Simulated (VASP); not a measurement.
# TiClF₃: screened Coulomb integrals of an active space by constrained RPA

TiClF₃, molecule in box, 5 atoms in the cell. PBE, constrained RPA for the effective Coulomb interaction; PAW potentials F_GW, Ti_sv_GW, Cl_GW (PBE set).

Room added around the molecule (Å): 8; Target states: HOMO-1 to LUMO+1; Empty bands asked for: 375; Cutoff of the response function (eV): 80.

## Input

INCAR.step1:
```
ALGO = Normal
EDIFF = 1E-7
ENCUT = 490
GGA = PE
ISMEAR = -1
LASPH = True
LCHARG = False
LWAVE = True
NELM = 150
PREC = Accurate
SIGMA = 0.02
```

INCAR.step2, as INCAR.step1 but for:
```
- NELM = 150
+ LOPTICS = True
+ NBANDS = 395
+ NELM = 40
+ NELMIN = 12
```

INCAR.step3:
```
SYSTEM = TiClF3
ENCUT = 490
PREC = Accurate
ISMEAR = -1
SIGMA = 0.02
LASPH = .True.
GGA = PE
ALGO = CRPA
NBANDS = 396
ENCUTGW = 80
PRECFOCK = Fast
LOCALIZED_BASIS = BLOCH
LWAVE = .False.
LCHARG = .False.
NCRPA_BANDS = 19 20 21 22
NTARGET_STATES = 19 20 21 22
```

KPOINTS:
```
k-points
0
Gamma
  1 1 1
```

POSCAR:
```
TiClF3
1.0
   10.5300000000      0.0000000000      0.0000000000
    0.0000000000     11.0100000000      0.0000000000
    0.0000000000      0.0000000000     10.7600000000
F Ti Cl
3 1 1
Direct
    0.3798480500      0.4180381500      0.6283132000
    0.6201519500      0.3938510400      0.5129321600
    0.3955745500      0.3633242500      0.3716868000
    0.4650902200      0.4436784700      0.4927091000
    0.4647198500      0.6366757500      0.4495957200
```

Commands (each step's output is kept before the next begins):
```
cat potpaw_PBE.64/F_GW/POTCAR potpaw_PBE.64/Ti_sv_GW/POTCAR potpaw_PBE.64/Cl_GW/POTCAR > POTCAR
cp INCAR.step1 INCAR
mpirun -np 4 vasp_std > vasp.out
cp INCAR.step2 INCAR
mpirun -np 4 vasp_std > vasp.out
cp INCAR.step3 INCAR
mpirun -np 4 vasp_std > vasp.out
```

## Result

- Screened Coulomb integral, mean over all pairs of target states (eV): 7.52
- Bare Coulomb integral, mean over all pairs (eV): 10.47

Target levels:

| Band | Energy (eV) | Occupation |
|---|---|---|
| 19 | -8.23 | 1.00 |
| 20 | -8.23 | 1.00 |
| 21 | -3.64 | 0.00 |
| 22 | -3.64 | 0.00 |

Screened density-density integrals (eV):

| Band | 19 | 20 | 21 | 22 |
|---|---|---|---|---|
| 19 | 9.18 | 8.10 | 6.32 | 6.27 |
| 20 | 8.10 | 9.18 | 6.27 | 6.32 |
| 21 | 6.32 | 6.27 | 9.39 | 8.28 |
| 22 | 6.27 | 6.32 | 8.28 | 9.41 |

Screened exchange integrals (eV):

| Band | 19 | 20 | 21 | 22 |
|---|---|---|---|---|
| 19 | 9.18 | 0.54 | 0.24 | 0.14 |
| 20 | 0.54 | 9.18 | 0.14 | 0.24 |
| 21 | 0.24 | 0.14 | 9.39 | 0.57 |
| 22 | 0.14 | 0.24 | 0.57 | 9.41 |

Bare density-density integrals (eV):

| Band | 19 | 20 | 21 | 22 |
|---|---|---|---|---|
| 19 | 12.85 | 11.54 | 7.21 | 7.15 |
| 20 | 11.54 | 12.85 | 7.15 | 7.21 |
| 21 | 7.21 | 7.15 | 15.94 | 14.72 |
| 22 | 7.15 | 7.21 | 14.72 | 15.96 |

Limits: bands 19 and 20 have equal energies; bands 21 and 22 have equal energies, and equal levels are mixed arbitrarily, so single integrals with them aren't fixed.

VASP 6.6.1 took 363 s on 4 cores (Intel Xeon Platinum 8259CL @ 2.50GHz (Skylake/Cascade Lake)), a shared host.
